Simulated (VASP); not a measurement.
Level of theory: HSE06 screened hybrid, VASP's PBE PAW potentials (set 64) (plane waves; VASP).

A VASP calculation is set up with these files.

File POSCAR:
```
SSi63
1
   10.9370747000     0.0000000000     0.0000000000
    0.0000000000    10.9370747000     0.0000000000
    0.0000000000     0.0000000000    10.9370747000
Si S
63 1
Direct
  0.4999754255   0.9998776734   0.9997361246
  0.6254500938   0.1254414311   0.1256562276
  0.7498674953   0.2501455028   0.0006866738
  0.8741279254   0.3746612023   0.1258144057
  0.7497088437   0.0003583689   0.2502248921
  0.8739039998   0.1256523419   0.3745923569
  0.0000054909   0.0000676981   0.0000145652
  0.1251754733   0.1251545868   0.1252024473
  0.2500600501   0.2500428807   0.9991379158
  0.3746802924   0.3745389799   0.1245761237
  0.4999791248   0.5002258007   0.9998632218
  0.6252346953   0.6250896335   0.1252268972
  0.7497956683   0.7497637242   0.9995641666
  0.8747688887   0.8747508021   0.1252177549
  0.2499449554   0.9989221114   0.2499485463
  0.3745133724   0.1243895157   0.3745332033
  0.4986330721   0.2492904661   0.2494971704
  0.6310364075   0.3675397388   0.3683287135
  0.7496486905   0.5004601005   0.2502314181
  0.8747409106   0.6250305205   0.3745977332
  0.5000162319   0.9996968112   0.5000177572
  0.6254585411   0.1245401326   0.6253720086
  0.7499675050   0.2497384805   0.5010609234
  0.8751057008   0.3745882637   0.6251318736
  0.7500472696   0.9989965441   0.7499903967
  0.8748106870   0.1251871934   0.8747992496
  0.9998264414   0.5000112846   0.9997131828
  0.1255268607   0.6254461311   0.1253780224
  0.2502594659   0.7496906316   0.0002888841
  0.3746119168   0.8740423169   0.1254472141
  0.9991211860   0.2499924705   0.2501206906
  0.1245933304   0.3744623319   0.3747615499
  0.2489973966   0.4985085968   0.2490464000
  0.3663424535   0.6323201851   0.3665464570
  0.5006711228   0.7500239492   0.2497380787
  0.6250624734   0.8746731145   0.3747960663
  0.9998069668   0.0001227539   0.4999198291
  0.1258175217   0.1254689515   0.6254535426
  0.2496341577   0.2493337888   0.4986667709
  0.3687214460   0.3674636152   0.6310052193
  0.6326531383   0.6317256178   0.6321196885
  0.7502673465   0.7500535909   0.4990178950
  0.8744704911   0.8740110834   0.6253941336
  0.2502973345   0.0002994019   0.7497528533
  0.3745703447   0.1256156430   0.8740051949
  0.5012333248   0.2495650137   0.7500706903
  0.6252247778   0.3746819763   0.8750794681
  0.7504465167   0.4987580319   0.7503298940
  0.8741342840   0.6254505719   0.8741974740
  0.0004167876   0.7497098646   0.2501150851
  0.1254121352   0.8741069128   0.3746105359
  0.9999247553   0.5001473994   0.5000132272
  0.1252496411   0.6249720881   0.6253685499
  0.2495871913   0.7501059914   0.5009199241
  0.3749127162   0.8745979837   0.6251582543
  0.0007211960   0.2500802698   0.7498133382
  0.1258839666   0.3746716489   0.8739502027
  0.2504812116   0.5003313859   0.7495258470
  0.3747652405   0.6250625375   0.8745183209
  0.4993720561   0.7497541947   0.7498829870
  0.6253365606   0.8738770888   0.8742265519
  0.9995942725   0.7496847334   0.7498892623
  0.1252422347   0.8747362198   0.8747959658
  0.4994089251   0.4993121237   0.4989549814
```

KPOINTS:
```
Automatic mesh
0
Gamma
1 1 1
0 0 0
```

**INCAR**
```
AEXX = 0.25
ALGO = Normal
EDIFF = 1E-5
ENCUT = 400
GGA = PE
HFSCREEN = 0.2
ISIF = 0
ISMEAR = 0
ISYM = 0
LASPH = .TRUE.
LCHARG = .FALSE.
LHFCALC = .TRUE.
LREAL = Auto
LWAVE = .FALSE.
NELM = 50
NELMIN = 4
PREC = Normal
PRECFOCK = Fast
SIGMA = 0.05
SYSTEM = SSi63
```

POTCAR, in this order: Si S (PBE.64 set). Program: vasp_gam. Read from the step before: WAVECAR.

The supercell is sampled at Γ alone, which is coarse: total energies, pressure and levels can be off, energies of defects by several tenths of an eV.

What does the run give for the energy per atom (σ→0), largest force?

- energy per atom (σ→0): -6.175 eV/atom
- largest force: 0.077 eV/Å

### OSZICAR
```
...
DAV:   4    -0.395205149819E+03    0.61373E-02   -0.22081E-03   350   0.936E-02    0.434E+00
DAV:   5    -0.395202970592E+03    0.21792E-02   -0.57984E-04   358   0.507E-02    0.249E+00
DAV:   6    -0.395202209449E+03    0.76114E-03   -0.24788E-04   350   0.328E-02    0.141E+00
DAV:   7    -0.395201970994E+03    0.23846E-03   -0.89753E-05   342   0.191E-02    0.805E-01
DAV:   8    -0.395201891830E+03    0.79164E-04   -0.28171E-05   206   0.111E-02    0.461E-01
DAV:   9    -0.395201870562E+03    0.21268E-04   -0.13172E-05   198   0.789E-03    0.260E-01
DAV:  10    -0.395201866622E+03    0.39404E-05   -0.45027E-06   182   0.469E-03
   1 F= -.39520187E+03 E0= -.39520187E+03  d E =-.115698E-11
```

The cell is a supercell with a defect, built from Si (diamond): S_Si. The cell's shape comes from a PBE relaxation. The run is not spin-polarised, so no state with unpaired spins was tried.
